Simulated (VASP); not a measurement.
# BaZrO3 (a cell with a defect) in VASP: notebook

The runs below take BaZrO3 (a cell with a defect) through single point, with PBEsol, r2SCAN.

All numbers are computed with VASP 6.6.1; they aren't measurements. Logs are shortened: lines on timing, memory, paths and dates and some standing lists are left out, and cuts for length are marked.

### Step 1. The cell of the first run

The cell holds a defect, 40 atoms: a = 8.362 Å, b = 8.362 Å, c = 8.362 Å, α = 90.00°, β = 90.00°, γ = 90.00°.

### Step 2. Single point, PBEsol

Contents of INCAR:

```
SYSTEM = BaZrO3
PREC = Accurate ; ENCUT = 520
EDIFF = 1E-6 ; ISMEAR = -1
SIGMA = 0.05 ; LREAL = Auto
LASPH = .TRUE. ; NELM = 60
ALGO = Normal ; ISIF = 2
LWAVE = .FALSE. ; LCHARG = .FALSE.
GGA = PS ; ISYM = 0
NBANDS = 186
```

Contents of KPOINTS:

```
Automatic mesh
0
Gamma
  1 1 1
  0.25 0.25 0.25
```

Contents of POSCAR:

```
BaZrO3
1.0
    8.3619610000      0.0000000000      0.0000000000
    0.0000000000      8.3619610000      0.0000000000
    0.0000000000      0.0000000000      8.3619610000
Zr Ba O
8 8 24
Direct
    0.0525670000      0.0532080000      0.0530250000
    0.2474910000      0.2503920000      0.7587110000
    0.2497100000      0.7588300000      0.2479910000
    0.2431820000      0.7550200000      0.7588360000
    0.7582190000      0.2481970000      0.2502050000
    0.7582830000      0.2438640000      0.7548760000
    0.7543860000      0.7590090000      0.2436200000
    0.7541920000      0.7548600000      0.7547210000
    0.9994300000      0.0005330000      0.5108480000
    0.9999180000      0.5109780000      0.9998850000
    0.9882780000      0.5078460000      0.5120500000
    0.5102780000      0.0001490000      0.0004030000
    0.5115870000      0.9888980000      0.5076220000
    0.5071060000      0.5121860000      0.9887310000
    0.5193280000      0.5199810000      0.5197060000
    0.2825630000      0.2832810000      0.2831920000
    0.1817570000      0.2583520000      0.9967110000
    0.2655780000      0.1592200000      0.5437760000
    0.2677070000      0.7079140000      0.9961090000
    0.2366920000      0.7864070000      0.5009790000
    0.8323400000      0.1916850000      0.9918050000
    0.7216120000      0.2612860000      0.4962360000
    0.7230510000      0.7515890000      0.9957540000
    0.7601940000      0.7334880000      0.4954370000
    0.9961770000      0.1822930000      0.2582400000
    0.9956300000      0.2684450000      0.7078690000
    0.9912750000      0.8329900000      0.1913810000
    0.9952410000      0.7237860000      0.7514560000
    0.5431480000      0.2663150000      0.1593530000
    0.5005160000      0.2374410000      0.7863550000
    0.4957210000      0.7222400000      0.2610970000
    0.4949200000      0.7608860000      0.7333040000
    0.2576800000      0.9968310000      0.1821300000
    0.1909640000      0.9919220000      0.8328370000
    0.1586610000      0.5438720000      0.2661110000
    0.2606200000      0.4964130000      0.7219860000
    0.7073380000      0.9963040000      0.2682250000
    0.7509620000      0.9959410000      0.7236660000
    0.7858050000      0.5011670000      0.2372140000
    0.7327800000      0.4956290000      0.7606950000
```

Potentials or basis: VASP PAW PBE potentials, release 64 (Zr_sv, Ba_sv, O).

On the command line:

```bash
$ cat potpaw_PBE.64/Zr_sv/POTCAR potpaw_PBE.64/Ba_sv/POTCAR potpaw_PBE.64/O/POTCAR > POTCAR
$ mpirun -np 1 vasp_std > vasp.out
```

OUTCAR:

```text
SYSTEM = BaZrO3
   PREC = Accurate
   ENCUT = 520
   EDIFF = 1E-6
   ISMEAR = -1
   LREAL = Auto
   LASPH = .TRUE.
   NELM = 60
   ISIF = 2
   GGA = PS
   ISYM = 0

 ion  position               nearest neighbor table
   1  0.053  0.053  0.053-  33 2.08  17 2.08  25 2.08  34 2.23  27 2.23  21 2.23  16 3.33   2 3.38
                             3 3.38   5 3.38   7 3.85   4 3.85   6 3.85  12 3.88  10 3.88   9 3.88
   2  0.247  0.250  0.759-  18 1.96  17 2.07  36 2.08  30 2.13  26 2.15  34 2.30   1 3.38   9 3.60
                            10 3.62  14 3.63  12 3.65  11 3.69  13 3.75  15 3.77  16 4.00
   3  0.250  0.759  0.248-  35 1.96  33 2.07  31 2.08  20 2.13  19 2.15  27 2.30   1 3.38  10 3.60
                            12 3.62  13 3.63   9 3.65  14 3.69  11 3.75  15 3.77  16 4.00
   4  0.243  0.755  0.759-  19 2.03  28 2.09  32 2.12  34 2.12  20 2.17  36 2.19  10 3.52   9 3.56
                            14 3.56  11 3.62  15 3.63  12 3.64  13 3.64   1 3.85
   5  0.758  0.248  0.250-  29 1.96  25 2.07  22 2.08  39 2.13  37 2.15  21 2.30   1 3.38  12 3.60
                             9 3.62  11 3.63  10 3.65  13 3.69  14 3.75  15 3.77  16 4.00
   6  0.758  0.244  0.755-  26 2.03  38 2.09  40 2.12  21 2.12  30 2.17  22 2.19   9 3.52  12 3.56
                            11 3.56  13 3.62  15 3.63  10 3.64  14 3.64   1 3.85
   7  0.754  0.759  0.244-  37 2.03  23 2.09  24 2.12  27 2.12  39 2.17  31 2.19  12 3.52  10 3.56
                            13 3.56  14 3.62  15 3.63   9 3.64  11 3.64   1 3.85
   8  0.754  0.755  0.755-  23 2.03  28 2.03  38 2.03  40 2.18  32 2.18  24 2.18  15 3.40  13 3.49
                            11 3.50  14 3.50  10 3.55   9 3.55  12 3.55
   9  0.999  0.001  0.511-  25 2.60  18 2.61  20 2.67  38 2.74  26 2.78  24 3.00  27 3.02  28 3.07
                            34 3.13  37 3.18  22 3.19   6 3.52   8 3.55   4 3.56   2 3.60   5 3.62
  10  1.000  0.511  1.000-  17 2.60  35 2.61  39 2.67  28 2.74  19 2.78  40 3.00  21 3.02  23 3.07
                            27 3.13  26 3.17  36 3.19   4 3.52   8 3.55   7 3.56   3 3.60   2 3.62
  11  0.988  0.508  0.512-  35 2.52  26 2.59  24 2.69  28 2.70  39 2.86  36 2.88  40 2.98  22 3.04
                            20 3.12   8 3.50   6 3.56   4 3.62   5 3.63  16 3.64   7 3.64   2 3.69
  12  0.510  0.000  0.000-  33 2.60  29 2.61  30 2.67  23 2.74  37 2.78  32 3.00  34 3.02  38 3.07
                            21 3.13  19 3.18  31 3.19   7 3.52   8 3.55   6 3.56   5 3.60   3 3.62
  13  0.512  0.989  0.508-  18 2.52  37 2.59  32 2.69  38 2.70  20 2.86  22 2.88  24 2.98  31 3.04
                            30 3.12   8 3.49   7 3.56   6 3.62   3 3.63  16 3.64   4 3.64   5 3.69
  14  0.507  0.512  0.989-  29 2.52  19 2.59  40 2.69  23 2.70  30 2.85  31 2.88  32 2.98  36 3.04
                            39 3.12   8 3.50   4 3.56   7 3.62   2 3.63  16 3.64   6 3.64   3 3.69
  15  0.519  0.520  0.520-  24 2.70  40 2.70  32 2.70  31 2.75  22 2.75  36 2.75  39 3.25  20 3.25
                            30 3.25   8 3.40  16 3.43   7 3.63   6 3.63   4 3.63   5 3.77   3 3.77
  16  0.283  0.283  0.283-  29 2.42  35 2.42  18 2.42  25 2.55  17 2.55  33 2.55   1 3.33  15 3.43
                            11 3.64  13 3.64  14 3.64   9 3.85  12 3.85  10 3.85   2 4.00   3 4.00
  17  0.182  0.258  0.997-   2 2.07   1 2.08  16 2.55  10 2.60
[... 9 lines left out ...]
  27  0.991  0.833  0.191-   7 2.12   1 2.23   3 2.30   9 3.02  10 3.13
  28  0.995  0.724  0.751-   8 2.03   4 2.09  11 2.70  10 2.74   9 3.07
  29  0.543  0.266  0.159-   5 1.96  16 2.42  14 2.52  12 2.61
  30  0.501  0.237  0.786-   2 2.13   6 2.17  12 2.67  14 2.85  13 3.12  15 3.25
  31  0.496  0.722  0.261-   3 2.08   7 2.19  15 2.75  14 2.88  13 3.04  12 3.19
  32  0.495  0.761  0.733-   4 2.12   8 2.18  13 2.69  15 2.70  14 2.98  12 3.00
  33  0.258  0.997  0.182-   3 2.07   1 2.08  16 2.55  12 2.60
  34  0.191  0.992  0.833-   4 2.12   1 2.23   2 2.30  12 3.02   9 3.13
  35  0.159  0.544  0.266-   3 1.96  16 2.42  11 2.52  10 2.61
  36  0.261  0.496  0.722-   2 2.08   4 2.19  15 2.75  11 2.88  14 3.04  10 3.19
  37  0.707  0.996  0.268-   7 2.03   5 2.15  13 2.59  12 2.78   9 3.18
  38  0.751  0.996  0.724-   8 2.03   6 2.09  13 2.70   9 2.74  12 3.07
  39  0.786  0.501  0.237-   5 2.13   7 2.17  10 2.67  11 2.86  14 3.12  15 3.25
  40  0.733  0.496  0.761-   6 2.12   8 2.18  14 2.69  15 2.70  11 2.98  10 3.00

IMPORTANT INFORMATION: All symmetrisations will be switched off!
NOSYMM: (Re-)initialisation of all symmetry stuff for point group C_1.

----------------------------------------------------------------------------------------

                                     Primitive cell

  volume of cell :     584.6883

  direct lattice vectors                    reciprocal lattice vectors
     8.361961000  0.000000000  0.000000000     0.119589173  0.000000000  0.000000000
     0.000000000  8.361961000  0.000000000     0.000000000  0.119589173  0.000000000
     0.000000000  0.000000000  8.361961000     0.000000000  0.000000000  0.119589173

  length of vectors
     8.361961000  8.361961000  8.361961000     0.119589173  0.119589173  0.119589173

  position of ions in fractional coordinates (direct lattice)
     0.052567000  0.053208000  0.053025000
     0.247491000  0.250392000  0.758711000
     0.249710000  0.758830000  0.247991000
     0.243182000  0.755020000  0.758836000
     0.758219000  0.248197000  0.250205000
[... 98 lines left out ...]
     0.250000000  0.250000000  0.250000000

 Subroutine IBZKPT returns following result:
 ===========================================

 Found      4 irreducible k-points:

 Following reciprocal coordinates:
            Coordinates               Weight
  0.250000  0.250000  0.250000      2.000000
 -0.250000  0.250000  0.250000      2.000000
 -0.250000 -0.250000  0.250000      2.000000
  0.250000 -0.250000  0.250000      2.000000
   k-points           NKPTS =      4   k-points in BZ     NKDIM =      4   number of bands    NBANDS=    186
   number of dos      NEDOS =    301   number of ions     NIONS =     40
   total plane-waves  NPLWV = 262144
   dimension x,y,z NGX =    64 NGY =   64 NGZ =   64
   dimension x,y,z NGXF=   128 NGYF=  128 NGZF=  128
   ions per type =               8   8  24
   NGX,Y,Z   is equivalent  to a cutoff of  12.72, 12.72, 12.72 a.u.
   NGXF,Y,Z  is equivalent  to a cutoff of  25.45, 25.45, 25.45 a.u.
 SYSTEM =  BaZrO3
   PREC   = accura    normal or accurate (medium, high low for compatibility)
   ISTART =      0    job   : 0-new  1-cont  2-samecut
   ICHARG =      2    charge: 1-file 2-atom 10-const
   ISPIN  =      1    spin polarized calculation?
   LNONCOLLINEAR =      F non collinear calculations
   LSORBIT =      F    spin-orbit coupling
   LASPH  =      T    aspherical Exc in radial PAW
   ENCUT  =  520.0 eV  38.22 Ry    6.18 a.u.  15.55 15.55 15.55*2*pi/ulx,y,z
   NELM   =     60;   NELMIN=  2; NELMDL= -5     # of ELM steps
   EDIFF  = 0.1E-05   stopping-criterion for ELM
   LREAL  =      T    real-space projection
   EDIFFG = 0.1E-04   stopping-criterion for IOM
   NSW    =      0    number of steps for IOM
   IBRION =     -1    ionic relax: 0-MD 1-quasi-New 2-CG
   NFREE  =      0    steps in history (QN), initial steepest desc. (CG)
   ISIF   =      2    stress and relaxation
   ISYM   =      0    0-nonsym 1-usesym 2-fastsym
   POTIM  = 0.5000    time-step for ionic-motion
   TEBEG  =    0.0;   TEEND  =   0.0 temperature during run
   PSTRESS=    0.0 pullay stress
   NELECT =     320.0000    total number of electrons
   NUPDOWN=      -1.0000    fix difference up-down
   EMIN   =  10.00;   EMAX   =-10.00  energy-range for DOS
   EFERMI =   0.00;   METHOD = LEGACY
   ISMEAR =    -1;   SIGMA  =   0.05  broadening in eV -4-tet -1-fermi 0-gaus
   EFERMI_NEDOS =   21; number of points for ismear=-14 and -15
   IALGO  =     38    algorithm
   IMIX   =      4    mixing-type and parameters
     AMIX     =   0.40;   BMIX     =  1.00
     AMIX_MAG =   1.60;   BMIX_MAG =  1.00
  volume/ion in A,a.u.               =      14.62        98.64
  Fermi-wavevector in a.u.,A,eV,Ry     =   1.339111  2.530553 24.398228  1.793219
  Thomas-Fermi vector in A             =   2.467529
   LORBIT       =      0    0 simple, 1 ext, 2 COOP (PROOUT), +10 PAW based schemes
   GGA     = PS    functional components
   LHFCALC =     F    Hartree Fock is set to
   AEXX    =    0.0000 exact exchange contribution
   IVDW    =     0    specifies the selected vdW correction
   LEPSILON=     F    determine dielectric tensor
   LRPA    =     F    only Hartree local field effects (RPA)
 non-spin polarized calculation
  energy-cutoff  :      520.00
  volume of cell :      584.69
 maximum number of plane-waves:     15747
 NGX is ok and might be reduce to    64
   NGX = 31   NGY = 31   NGZ = 31

 number of electron     319.9999981 magnetization

 Free energy of the ion-electron system (eV)
  ---------------------------------------------------
  ext. energy  EPLUGINS =         0.00000000
  ---------------------------------------------------
  free energy    TOTEN  =      -343.24752444 eV

  energy without entropy =     -343.24752444  energy(sigma->0) =     -343.24752444

 E-fermi :   4.9018     XC(G=0): -11.0186

 val. band max:        3.5286151664   @ k =  -0.2500   0.2500   0.2500
 cond. band min:       7.3993305723   @ k =   0.2500  -0.2500   0.2500
 fundamental gap:      3.8707154060
 Fermi energy:         4.9017677519

 k-point     1 :       0.2500    0.2500    0.2500
  band No.  band energies     occupation
      1     -44.0125      2.00000
      2     -43.5033      2.00000
      3     -43.5032      2.00000
      4     -43.5028      2.00000
      5     -43.4611      2.00000
      6     -43.1187      2.00000
[... 689 lines left out ...]
    171       8.5377      0.00000
    172       8.6514      0.00000
 [bands above 172 left out]

------------------------ aborting loop because EDIFF is reached ----------------------------------------

  FORCE on cell =-STRESS in cart. coord.  units (eV):
  Direction    XX          YY          ZZ          XY          YZ          ZX
  --------------------------------------------------------------------------------------
  -------------------------------------------------------------------------------------
  Total       13.2746538     13.2651055     13.2577442      0.4075374      0.3802759      0.3938326
  in kB       36.3755336     36.3493690     36.3291976      1.1167440      1.0420413      1.0791898
  external PRESSURE =      36.3513667 kB  Pullay stress =       0.0000000 kB

 VOLUME and BASIS-vectors are now :
 -----------------------------------------------------------------------------
  energy-cutoff  :      520.00
  volume of cell :      584.69
      direct lattice vectors                 reciprocal lattice vectors
     8.361961000  0.000000000  0.000000000     0.119589173  0.000000000  0.000000000
     0.000000000  8.361961000  0.000000000     0.000000000  0.119589173  0.000000000
     0.000000000  0.000000000  8.361961000     0.000000000  0.000000000  0.119589173

 POSITION                                       TOTAL-FORCE (eV/Angst)
 -----------------------------------------------------------------------------------
      0.43956      0.44492      0.44339        -0.040838     -0.038067     -0.035991
      2.06951      2.09377      6.34431        -0.019729     -0.012174      0.014475
      2.08807      6.34531      2.07369        -0.011863      0.023688     -0.016713
      2.03348      6.31345      6.34536        -0.020278     -0.003256     -0.005356
      6.34020      2.07541      2.09220         0.018811     -0.018307     -0.009918
      6.34073      2.03918      6.31224         0.004687     -0.020928     -0.006118
[... 32 lines left out ...]
      6.57087      4.19074      1.98357        -0.080686      0.009783      0.033342
      6.12748      4.14443      6.36090         0.050694      0.016419      0.030688
 -----------------------------------------------------------------------------------
    total drift:                                0.009946     -0.007717     -0.005628

  FREE ENERGIE OF THE ION-ELECTRON SYSTEM (eV)
  ---------------------------------------------------
  free  energy   TOTEN  =      -343.2475244390 eV

  energy  without entropy=     -343.2475244390  energy(sigma->0) =     -343.24752444
```

It took 13 min on 1 thread of Intel Xeon 6975P-C (Granite Rapids), shared host; peak memory 0.71 GiB.

What came out:

```
Free energy            : -343.2475 eV
Pressure               : 3.6 GPa
Largest force          : 0.207 eV/Å
Band gap on the k mesh : 3.87 eV
```

Forces in eV/Å, atoms in the order of the input:
```
Zr  -0.041 -0.038 -0.036
Zr  -0.020 -0.012  0.014
Zr  -0.012  0.024 -0.017
Zr  -0.020 -0.003 -0.005
Zr   0.019 -0.018 -0.010
Zr   0.005 -0.021 -0.006
Zr  -0.005 -0.001 -0.016
Zr  -0.025 -0.022 -0.028
Ba  -0.087 -0.067 -0.002
Ba  -0.070 -0.004 -0.084
Ba  -0.059 -0.017  0.028
Ba  -0.001 -0.087 -0.067
Ba   0.024 -0.055 -0.016
Ba  -0.015  0.025 -0.054
Ba  -0.099 -0.099 -0.098
Ba   0.079  0.078  0.084
O    0.051 -0.069 -0.110
O   -0.020  0.030  0.202
O   -0.047  0.097  0.006
O    0.034 -0.079  0.008
O    0.013 -0.034 -0.006
O    0.022 -0.004  0.014
O    0.079  0.002  0.044
O    0.031  0.050  0.014
O   -0.107  0.056 -0.072
O    0.005 -0.048  0.097
O   -0.008  0.013 -0.035
O    0.044  0.078  0.002
O    0.204 -0.023  0.022
O    0.008  0.033 -0.081
O    0.013  0.023 -0.002
O    0.020  0.029  0.049
O   -0.070 -0.109  0.056
O   -0.035 -0.004  0.016
O    0.029  0.200 -0.026
O   -0.003  0.008  0.023
O    0.095  0.004 -0.049
O    0.002  0.041  0.077
O   -0.081  0.010  0.033
O    0.051  0.016  0.031
```

Levels at points of the mesh, in eV from the valence-band top:
| k point | band 158 | band 159 | band 160 | band 161 | band 162 | band 163 |
| --- | --- | --- | --- | --- | --- | --- |
| (0.25, 0.25, 0.25) | -0.12 | -0.06 | -0.04 | 3.91 | 3.98 | 4.00 |

Caveat: the PAW data sets were made with another functional, which shifts forces and pressure a little; spin-orbit coupling is left out, which moves the levels of the heavy elements.

[end of part 1 of 2]
